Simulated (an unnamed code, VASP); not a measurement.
# Cross-check of PtSe2 between VASP and the unnamed code, part 2 of 2

One calculation is typed for both programs; each brings its own data sets. How far apart do they land? The cell is taken from a series of runs on this material, whose earlier steps may have relaxed, scaled, displaced or heated it; both programs get it as it stands.

VASP 6.6.1 and the unnamed code.

So far: The structure; the unnamed code: zone-centre phonons, PBE.

## (3) VASP: zone-centre phonons, PBE

Level of this step: PBE; plane waves and PAW (Pt, Se) (VASP).

The same cell, functional, mesh and smearing now go to VASP, with its own data sets.

Lines of VASP's logs that name or quote its potential files are left out.

Contents of INCAR:

```
SYSTEM = PtSe2
PREC = Accurate
ENCUT = 500
EDIFF = 1E-08
NELM = 120
ISMEAR = 1
SIGMA = 0.2
LREAL = .FALSE.
ALGO = Normal
GGA = PE
NBANDS = 17
LASPH = .TRUE.
LORBIT = 11
LWAVE = .FALSE.
LCHARG = .FALSE.
ISIF = 2
IBRION = 8
GGA_COMPAT = .FALSE.
NELMDL = -8
KPAR = 2
```

Contents of POSCAR:

```
PtSe2
1.0
    3.7083653215      0.0000000000      0.0000000000
   -1.8541826607      3.2115385749      0.0000000000
    0.0000000000      0.0000000000     30.4600000000
Pt Se
1 2
Direct
    0.3333333333      0.6666666667      0.3282994091
    0.6666666666      0.3333333334      0.3752284286
    0.6666666666      0.3333333334      0.2813703896
```

Contents of KPOINTS:

```
Automatic mesh
0
Gamma
15 15 1
0 0 0
```

PAW data sets: Pt and Se (PBE family, release 64).

Run with:

```console
> mpirun -np 2 vasp_std
```

Numbers of over 12 decimals in the logs are rounded to 6 here.

Log:

```text
[banner, memory and clock lines left out]
running    2 mpi-ranks, on    1 nodes
 distrk:  each k-point on    1 cores,    2 groups
 distr:  one band on    1 cores,    1 groups

 POSCAR found type information on POSCAR PtSe
 POSCAR found :  2 types and       3 ions
 LDA part: xc-table for (Slater+PW92), standard interpolation
 POSCAR, INCAR and KPOINTS ok, starting setup
 FFT: planning ... GRIDC
 FFT: planning ... GRID_SOFT
 FFT: planning ... GRID
 WAVECAR not read
 entering main loop
       N       E                     dE             d eps       ncg     rms          rms(c)
DAV:   1     0.169688162921E+03    0.16969E+03   -0.65587E+03   918   0.871E+02
DAV:   2     0.658938106649E+01   -0.16310E+03   -0.15510E+03  1534   0.154E+02
DAV:   3    -0.130950188890E+02   -0.19684E+02   -0.19452E+02  1159   0.681E+01
DAV:   4    -0.134529240051E+02   -0.35791E+00   -0.35503E+00  1166   0.107E+01
DAV:   5    -0.134591873832E+02   -0.62634E-02   -0.62605E-02  1258   0.136E+00
DAV:   6    -0.134593655575E+02   -0.17817E-03   -0.17817E-03  1250   0.216E-01
DAV:   7    -0.134593729220E+02   -0.73645E-05   -0.73642E-05  1381   0.367E-02
DAV:   8    -0.134593730877E+02   -0.16569E-06   -0.16593E-06  1276   0.437E-03    0.121E+01
DAV:   9    -0.131547785516E+02    0.30459E+00   -0.47785E+00  1239   0.157E+01    0.819E+00
DAV:  10    -0.130356142675E+02    0.11916E+00   -0.19703E+00  1125   0.126E+01    0.350E+00
DAV:  11    -0.129196909025E+02    0.11592E+00   -0.36928E-01  1120   0.491E+00    0.382E-01
DAV:  12    -0.129192554329E+02    0.43547E-03   -0.24555E-02  1160   0.106E+00    0.203E-01
DAV:  13    -0.129191714699E+02    0.83963E-04   -0.10167E-03  1227   0.217E-01    0.986E-02
DAV:  14    -0.129191363700E+02    0.35100E-04   -0.91978E-05  1205   0.607E-02    0.340E-02
[...]
DAV:  23    -0.129192456472E+02   -0.14378E-05   -0.26081E-08   965   0.578E-04    0.186E-04
DAV:  24    -0.129192463044E+02   -0.65723E-06   -0.13960E-08   918   0.319E-04    0.193E-04
DAV:  25    -0.129192465678E+02   -0.26342E-06   -0.25623E-09   964   0.137E-04    0.744E-05
DAV:  26    -0.129192467564E+02   -0.18856E-06   -0.74827E-10   949   0.137E-04    0.417E-05
DAV:  27    -0.129192468749E+02   -0.11852E-06   -0.67942E-11   949   0.100E-04    0.189E-05
DAV:  28    -0.129192469093E+02   -0.34379E-07    0.72986E-10   951   0.485E-05    0.209E-05
DAV:  29    -0.129192469244E+02   -0.15106E-07    0.82532E-10   765   0.225E-05    0.109E-05
DAV:  30    -0.129192469280E+02   -0.36282E-08    0.86947E-10   845   0.219E-05
   1 F= -.12919247E+02 E0= -.12917557E+02  d E =-.507059E-02
 Linear response reoptimize wavefunctions to high precision
DAV:   1    -0.129192469292E+02   -0.11723E-08    0.90256E-10   911   0.668E-06
DAV:   2    -0.129192469293E+02   -0.40018E-10    0.90131E-10   844   0.142E-06
 Linear response DOF=           4
 Linear response progress:
  Degree of freedom:   1/  4
       N       E                     dE             d eps       ncg     rms          rms(c)
RMM:   1    -0.257915969993E+00   -0.25792E+00   -0.27616E-01  7012   0.326E+00
RMM:   2    -0.252951060780E+00    0.49649E-02   -0.70593E-03  5959   0.483E-01    0.182E-01
RMM:   3    -0.253008046331E+00   -0.56986E-04   -0.34353E-04  5822   0.108E-01    0.111E-01
RMM:   4    -0.253629467481E+00   -0.62142E-03   -0.51891E-04  6194   0.123E-01    0.216E-02
RMM:   5    -0.253586289475E+00    0.43178E-04   -0.25475E-05  6184   0.327E-02    0.850E-03
RMM:   6    -0.253578008683E+00    0.82808E-05   -0.44310E-06  6443   0.118E-02    0.163E-03
RMM:   7    -0.253565840294E+00    0.12168E-04   -0.28271E-06  6523   0.531E-03    0.965E-04
RMM:   8    -0.253558617773E+00    0.72225E-05   -0.54003E-06  6462   0.153E-03    0.197E-04
RMM:   9    -0.253557534130E+00    0.10836E-05   -0.12042E-06  6974   0.399E-04    0.101E-04
RMM:  10    -0.253556696965E+00    0.83716E-06   -0.27596E-07  6616   0.199E-04    0.265E-05
RMM:  11    -0.253556955142E+00   -0.25818E-06   -0.19169E-07  7246   0.747E-05    0.181E-05
RMM:  12    -0.253557205375E+00   -0.25023E-06    0.43700E-08  6792   0.406E-05    0.331E-06
RMM:  13    -0.253557280978E+00   -0.75603E-07    0.12849E-08  7058   0.227E-05    0.221E-06
RMM:  14    -0.253557252735E+00    0.28243E-07    0.10680E-08  6683   0.170E-05    0.377E-07
RMM:  15    -0.253557259593E+00   -0.68577E-08    0.34391E-09  5062   0.148E-05    0.145E-07
 first order change of Fermi-energy   0.76962E-04
 force on displaced ion       1 direction 1 :  -2.929  -0.006   0.000
 Linear response progress:
  Degree of freedom:   2/  4
       N       E                     dE             d eps       ncg     rms          rms(c)
RMM:   1    -0.289794273232E+00   -0.28979E+00   -0.25915E-01  1720   0.318E+00
RMM:   2    -0.284166153627E+00    0.56281E-02   -0.72009E-03  1457   0.534E-01    0.237E-01
RMM:   3    -0.284376698771E+00   -0.21055E-03   -0.17164E-03  1632   0.172E-01    0.155E-01
RMM:   4    -0.283940142326E+00    0.43656E-03   -0.76195E-04  1604   0.107E-01    0.107E-01
RMM:   5    -0.284312497368E+00   -0.37236E-03   -0.18429E-04  1588   0.760E-02    0.815E-03
RMM:   6    -0.284317428525E+00   -0.49312E-05   -0.54777E-06  1599   0.135E-02    0.427E-03
RMM:   7    -0.284312336321E+00    0.50922E-05   -0.20031E-06  1576   0.705E-03    0.109E-03
RMM:   8    -0.284307846102E+00    0.44902E-05   -0.23035E-07  1592   0.219E-03    0.623E-04
RMM:   9    -0.284305042151E+00    0.28040E-05   -0.19195E-07  1631   0.985E-04    0.167E-04
RMM:  10    -0.284306065348E+00   -0.10232E-05    0.15971E-08  1655   0.275E-04    0.124E-04
RMM:  11    -0.284306958942E+00   -0.89359E-06    0.11274E-07  1622   0.350E-04    0.638E-05
RMM:  12    -0.284307000285E+00   -0.41343E-07    0.62011E-07  1687   0.184E-04    0.459E-05
RMM:  13    -0.284306424272E+00    0.57601E-06    0.59723E-07  1669   0.136E-04    0.187E-05
RMM:  14    -0.284306413027E+00    0.11245E-07    0.17208E-07  1725   0.102E-04    0.133E-05
RMM:  15    -0.284306457349E+00   -0.44322E-07   -0.19234E-07  1703   0.503E-05    0.475E-06
RMM:  16    -0.284306490330E+00   -0.32981E-07    0.46884E-08  1705   0.361E-05    0.327E-06
RMM:  17    -0.284306518238E+00   -0.27909E-07    0.10193E-08  1632   0.272E-05    0.223E-06
RMM:  18    -0.284306503385E+00    0.14853E-07   -0.10987E-07  1606   0.204E-05    0.111E-06
RMM:  19    -0.284306479614E+00    0.23772E-07   -0.20752E-08  1568   0.158E-05    0.122E-06
RMM:  20    -0.284306493224E+00   -0.13611E-07   -0.12692E-08  1455   0.139E-05    0.253E-07
RMM:  21    -0.284306497491E+00   -0.42664E-08   -0.11306E-08  1346   0.128E-05    0.251E-07
 first order change of Fermi-energy   0.28448E-03
 force on displaced ion       1 direction 3 :   0.000  -0.000  -4.725
 Linear response progress:
  Degree of freedom:   3/  4
       N       E                     dE             d eps       ncg     rms          rms(c)
RMM:   1    -0.752144463549E-01   -0.75214E-01    0.53174E-02  9323   0.149E+00
RMM:   2    -0.742525311892E-01    0.96192E-03   -0.23840E-03  5965   0.245E-01    0.958E-02
RMM:   3    -0.741907268120E-01    0.61804E-04   -0.11687E-04  6292   0.558E-02    0.549E-02
RMM:   4    -0.741958116966E-01   -0.50849E-05   -0.34416E-05  6636   0.354E-02    0.832E-03
RMM:   5    -0.742086443344E-01   -0.12833E-04   -0.83422E-07  6921   0.779E-03    0.261E-03
RMM:   6    -0.742093401379E-01   -0.69580E-06    0.14653E-07  6899   0.266E-03    0.136E-03
RMM:   7    -0.742093478006E-01   -0.76627E-08    0.30122E-07  6835   0.132E-03    0.421E-04
RMM:   8    -0.742089125758E-01    0.43522E-06    0.61164E-07  6967   0.522E-04    0.882E-05
RMM:   9    -0.742089830121E-01   -0.70436E-07    0.15197E-07  7061   0.130E-04    0.410E-05
RMM:  10    -0.742090526053E-01   -0.69593E-07    0.30715E-09  6930   0.623E-05    0.200E-05
RMM:  11    -0.742090959000E-01   -0.43295E-07   -0.32639E-09  6874   0.411E-05    0.519E-06
RMM:  12    -0.742091023797E-01   -0.64797E-08   -0.17654E-08  6980   0.220E-05    0.208E-06
 first order change of Fermi-energy  -0.18398E-05
 force on displaced ion       2 direction 1 :  -2.217  -0.003   0.004
 Linear response progress:
  Degree of freedom:   4/  4
       N       E                     dE             d eps       ncg     rms          rms(c)
RMM:   1    -0.114678676132E+00   -0.11468E+00    0.50161E-02  2002   0.144E+00
RMM:   2    -0.113870528624E+00    0.80815E-03   -0.20838E-03  1497   0.247E-01    0.217E-01
RMM:   3    -0.113685846780E+00    0.18468E-03   -0.48411E-04  1635   0.105E-01    0.119E-01
RMM:   4    -0.113673921292E+00    0.11925E-04   -0.64387E-04  1680   0.988E-02    0.993E-02
RMM:   5    -0.113445256152E+00    0.22867E-03   -0.13517E-04  1632   0.491E-02    0.142E-02
RMM:   6    -0.113449166082E+00   -0.39099E-05   -0.67858E-06  1618   0.143E-02    0.591E-03
RMM:   7    -0.113454624497E+00   -0.54584E-05   -0.13166E-06  1603   0.775E-03    0.167E-03
RMM:   8    -0.113452753045E+00    0.18715E-05   -0.11880E-07  1623   0.139E-03    0.620E-04
RMM:   9    -0.113451042561E+00    0.17105E-05   -0.49767E-09  1649   0.732E-04    0.117E-04
RMM:  10    -0.113451178573E+00   -0.13601E-06    0.46883E-08  1661   0.197E-04    0.563E-05
RMM:  11    -0.113451337923E+00   -0.15935E-06    0.12061E-07  1675   0.174E-04    0.283E-05
RMM:  12    -0.113451351450E+00   -0.13527E-07    0.41933E-07  1701   0.989E-05    0.199E-05
RMM:  13    -0.113451453292E+00   -0.10184E-06   -0.23193E-07  1734   0.112E-04    0.113E-05
RMM:  14    -0.113451520027E+00   -0.66735E-07   -0.21616E-07  1742   0.798E-05    0.517E-06
RMM:  15    -0.113451543424E+00   -0.23397E-07    0.83225E-08  1721   0.380E-05    0.368E-06
RMM:  16    -0.113451554631E+00   -0.11207E-07    0.73970E-08  1669   0.268E-05    0.205E-06
RMM:  17    -0.113451559121E+00   -0.44899E-08    0.48881E-08  1519   0.206E-05    0.111E-06
 first order change of Fermi-energy  -0.10767E+01
 force on displaced ion       2 direction 3 :  -0.000  -0.000  -6.383
 Linear response finished
```

Parts of OUTCAR (step 3):

```text
ion  position               nearest neighbor table
   1  0.333  0.667  0.328-   3 2.57   2 2.57   3 2.57   2 2.57   3 2.57   2 2.57
   2  0.667  0.333  0.375-   1 2.57   1 2.57   1 2.57
   3  0.667  0.333  0.281-   1 2.57   1 2.57   1 2.57

  LATTYP: Found a hexagonal cell.
 ALAT       =     3.7083653215
 C/A-ratio  =     8.2138617313

 Subroutine GETGRP returns: Found 12 space group operations
 (whereof  6 operations were pure point group operations)

The static configuration has the point symmetry C_3v.
 The point group associated with its full space group is D_3h.

 Found     27 irreducible k-points:

   k-points           NKPTS =     27   k-points in BZ     NKDIM =     27   number of bands    NBANDS=     17

   dimension x,y,z NGX =    28 NGY =   28 NGZ =  224
   dimension x,y,z NGXF=    56 NGYF=   56 NGZF=  448

   ENCUT  =  500.0 eV  36.75 Ry    6.06 a.u.   6.76  6.76 55.54*2*pi/ulx,y,z

   NELECT =      22.0000    total number of electrons

 k-points in reciprocal lattice and weights: Automatic mesh
   0.00000000  0.00000000  0.00000000       0.004
   0.06666667  0.00000000  0.00000000       0.027
   0.13333333  0.00000000  0.00000000       0.027
   0.20000000 -0.00000000  0.00000000       0.027
   0.26666667  0.00000000  0.00000000       0.027
   0.33333333 -0.00000000  0.00000000       0.027
   0.40000000  0.00000000  0.00000000       0.027
   0.46666667  0.00000000  0.00000000       0.027
   0.06666667  0.06666667  0.00000000       0.027
[...]
0.33333333  0.26666667  0.00000000       0.053
   0.33333333  0.33333333  0.00000000       0.009

 average (electrostatic) potential at core
       1 -77.3150       2 -62.1680       3 -62.1680

  Total       -0.7264835     -0.7264835     -0.0113784     -0.0000000      0.0000000     -0.0000000
  in kB       -3.2085645     -3.2085645     -0.0502536     -0.0000000      0.0000000     -0.0000000
  external PRESSURE =      -2.1557942 kB  Pullay stress =       0.0000000 kB

  energy-cutoff  :      500.00
  volume of cell :      362.77
      direct lattice vectors                 reciprocal lattice vectors
     3.708365322  0.000000000  0.000000000     0.269660595  0.155688617  0.000000000
    -1.854182661  3.211538575  0.000000000     0.000000000  0.311377235  0.000000000
     0.000000000  0.000000000 30.460000000     0.000000000  0.000000000  0.032829941

 POSITION                                       TOTAL-FORCE (eV/Angst)
 -----------------------------------------------------------------------------------
     -0.00000      2.14103     10.00000         0.000000     -0.000000      0.000000
      1.85418      1.07051     11.42946        -0.000000      0.000000      0.000546
      1.85418      1.07051      8.57054        -0.000000     -0.000000     -0.000546
 -----------------------------------------------------------------------------------
    total drift:                                0.000001     -0.000000     -0.000007

 Eigenvectors and eigenvalues of the dynamical matrix
 ----------------------------------------------------

   1 f  =    5.672398 THz    35.640728 2PiTHz  189.210834 cm-1    23.459143 meV
             X         Y         Z           dx          dy          dz
     -0.000000  2.141026 10.000000     0.000000    0.000000    0.000000
      1.854183  1.070513 11.429458     0.000000    0.000000   -0.707107
      1.854183  1.070513  8.570542    -0.000000   -0.000000    0.707107

   2 f  =    3.641055 THz    22.877426 2PiTHz  121.452537 cm-1    15.058189 meV
             X         Y         Z           dx          dy          dz
     -0.000000  2.141026 10.000000     0.000000    0.000000    0.668231
      1.854183  1.070513 11.429458     0.000000    0.000000   -0.526055
      1.854183  1.070513  8.570542    -0.000000   -0.000000   -0.526055

   3 f  =    3.032364 THz    19.052906 2PiTHz  101.148780 cm-1    12.540845 meV
             X         Y         Z           dx          dy          dz
     -0.000000  2.141026 10.000000     0.000000    0.000000   -0.000000
      1.854183  1.070513 11.429458     0.620888    0.338375    0.000000
      1.854183  1.070513  8.570542    -0.620888   -0.338375    0.000000

   4 f  =    3.032364 THz    19.052906 2PiTHz  101.148780 cm-1    12.540845 meV
             X         Y         Z           dx          dy          dz
     -0.000000  2.141026 10.000000    -0.000000   -0.000000    0.000000
      1.854183  1.070513 11.429458     0.338375   -0.620888    0.000000
      1.854183  1.070513  8.570542    -0.338375    0.620888   -0.000000

   5 f  =    2.863392 THz    17.991225 2PiTHz   95.512491 cm-1    11.842034 meV
             X         Y         Z           dx          dy          dz
     -0.000000  2.141026 10.000000     0.587427    0.320135   -0.000000
      1.854183  1.070513 11.429458    -0.461486   -0.251500    0.000000
      1.854183  1.070513  8.570542    -0.461486   -0.251500    0.000000

   6 f  =    2.863392 THz    17.991225 2PiTHz   95.512491 cm-1    11.842034 meV
             X         Y         Z           dx          dy          dz
     -0.000000  2.141026 10.000000     0.320135   -0.587427    0.000000
      1.854183  1.070513 11.429458    -0.251500    0.461486    0.000000
      1.854183  1.070513  8.570542    -0.251500    0.461486   -0.000000

   7 f/i=    0.000552 THz     0.003467 2PiTHz    0.018406 cm-1     0.002282 meV
             X         Y         Z           dx          dy          dz
     -0.000000  2.141026 10.000000    -0.736862   -0.097349    0.000000
      1.854183  1.070513 11.429458    -0.468977   -0.061958    0.000000
      1.854183  1.070513  8.570542    -0.468977   -0.061958    0.000000

   8 f/i=    0.000552 THz     0.003467 2PiTHz    0.018406 cm-1     0.002282 meV
             X         Y         Z           dx          dy          dz
     -0.000000  2.141026 10.000000    -0.097349    0.736862   -0.000000
      1.854183  1.070513 11.429458    -0.061958    0.468977   -0.000000
      1.854183  1.070513  8.570542    -0.061958    0.468977   -0.000000

   9 f/i=    0.003047 THz     0.019147 2PiTHz    0.101648 cm-1     0.012603 meV
             X         Y         Z           dx          dy          dz
     -0.000000  2.141026 10.000000    -0.000000   -0.000000   -0.743953
      1.854183  1.070513 11.429458    -0.000000   -0.000000   -0.472511
      1.854183  1.070513  8.570542    -0.000000   -0.000000   -0.472511

 ELASTIC MODULI CONTR FROM IONIC RELAXATION (kBar)
 Direction    XX          YY          ZZ          XY          YZ          ZX
 --------------------------------------------------------------------------------
 XX        -164.2253    -71.6637   -148.7377     -0.0000      0.0000     -0.0000
 YY         -71.6637   -164.2253   -148.7377     -0.0000     -0.0000      0.0000
 ZZ        -148.7377   -148.7377   -187.5703     -0.0000     -0.0000     -0.0000
 XY          -0.0000     -0.0000     -0.0000    -46.2808     -0.0000      0.0000
 YZ           0.0000     -0.0000     -0.0000     -0.0000    -51.9187     -0.0000
 ZX          -0.0000      0.0000     -0.0000     -0.0000     -0.0000    -50.1090
 --------------------------------------------------------------------------------
```

## (4) Differences

Known differences besides the potentials themselves: the unnamed code cuts the interaction across the vacuum, VASP repeats the sheet without a dipole correction; the data sets hold 50 valence electrons in the unnamed code (on its PAW soft_1 files) and 22 in VASP; the cutoff is 420 eV in the unnamed code and 500 eV in VASP. Total energies have different zeros and are not compared.

Both answers:

```csv
quantity,unnamed code,VASP,difference
optical mode 1 to 2 (cm⁻¹),94.3,95.5,-1.31 %
optical mode 3 to 4 (cm⁻¹),99.8,101.1,-1.28 %
optical mode 5 (cm⁻¹),119.2,121.5,-1.88 %
optical mode 6 (cm⁻¹),188.5,189.2,-0.36 %
```

Modes are paired by rising frequency, not by their patterns, so a pair may set unlike modes beside each other; they are those without the splitting of longitudinal modes. Where the cell holds vacuum, a pressure given here is an average over it and none of the material.

## (5) Results

```yaml
r_m_s_difference_of_the_optical_zone_centre_modes_each_program_s_sorted_by_frequency_zone_centre_phonons_pbe: 1.4 cm⁻¹
difference_in_optical_mode_5_zone_centre_phonons_pbe: -1.9 %
```

**Reading.** The r.m.s. difference of the optical zone-centre modes, each program's sorted by frequency is 1.4 cm⁻¹ (zone-centre phonons, PBE). The data sets hold unlike numbers of valence electrons (50 in the unnamed code and 22 in VASP), so part of the differences may come from the potentials. Among the rows given in per cent, the largest difference of the zone-centre phonons, PBE pair is in optical mode 5, -1.9 %. Such differences can come from data sets, numerical settings and the points named under the comparisons, not from the functional's error against experiment.

[Lines on the potential files, build, host, timing and source positions are cut from VASP's logs without a mark.]

[Logs are printed without paths, hosts, clocks, repeated set-up lines and the standing remarks that a program may print on its own settings, such as how far it seeks lower states.]

[Hosts, paths, dates, database ids (printed as entryN), source tags and the programs' standing remarks are cut or masked in the printed files.]

[VASP runs that did not converge can be left out without a line of their own.]
